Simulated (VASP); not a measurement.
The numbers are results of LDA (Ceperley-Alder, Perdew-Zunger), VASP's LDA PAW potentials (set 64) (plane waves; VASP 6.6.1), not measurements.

VASP ran on this input.

**INCAR**
```
! general
SYSTEM   =  AlB2
PREC     =  Accurate
ENCUT    =  620
LREAL    =  .FALSE.
LASPH    =  .TRUE.

! electronic loop
EDIFF    =  1E-6
NELM     =  100
ALGO     =  Normal

! smearing
ISMEAR   =  1
SIGMA    =  0.1

! ions
IBRION   =  2
NSW      =  40
ISIF     =  3
EDIFFG   =  -0.02
PSTRESS  =  200

! output
LWAVE    =  .FALSE.
LCHARG   =  .FALSE.
```

KPOINTS:
```
Automatic mesh
0
Gamma
12 12 10
0 0 0
```

POSCAR:
```
AlB2
1.0
  1.4684647043  -2.5434549909   0.0000000000
  1.4684647043   2.5434549909   0.0000000000
  0.0000000000   0.0000000000   3.1661590062
Al B
1 2
Cartesian
  0.0000000000   0.0000000000   0.0000000000
  1.4684647043   0.8478200259   1.5830795031
  1.4684647043  -0.8478200259   1.5830795031
```

POTCAR, in this order: Al B (LDA.64 set). Program: vasp_std.

Energy and stress use the plane-wave basis of the starting cell.

Question: Estimate the energy per atom (σ→0), volume per atom, band gap (on the k-mesh).

Answer: 
| Property | Result |
|---|---|
| energy per atom (σ→0) | -6.410 eV/atom |
| band gap (on the k-mesh) | none (metal, semimetal or under 0.01 eV) |
| volume per atom | 7.57 Å³/atom |

**OSZICAR**
```
...
   3 F= -.16394613E+02 E0= -.16394731E+02  d E =-.289215E-01
       N       E                     dE             d eps       ncg     rms          rms(c)
DAV:   1    -0.192316129188E+02    0.39327E-02   -0.39395E-02  2552   0.177E+00    0.137E-01
DAV:   2    -0.192307851254E+02    0.82779E-03   -0.19390E-03  2320   0.320E-01    0.682E-02
DAV:   3    -0.192306269572E+02    0.15817E-03   -0.72598E-04  2256   0.175E-01    0.190E-02
DAV:   4    -0.192306221970E+02    0.47601E-05   -0.21737E-05  2144   0.411E-02    0.593E-03
DAV:   5    -0.192306219342E+02    0.26282E-06   -0.13156E-06  1760   0.829E-03
   4 F= -.16396052E+02 E0= -.16396113E+02  d E =-.143882E-02
```

The compound is AlB2 in the AlB2 type structure. This run relaxes it under an external pressure of 20 GPa. Symmetry was kept, so distortions that lower it aren't found. The electron count is odd and the run is not spin-polarised, which forces a metal.
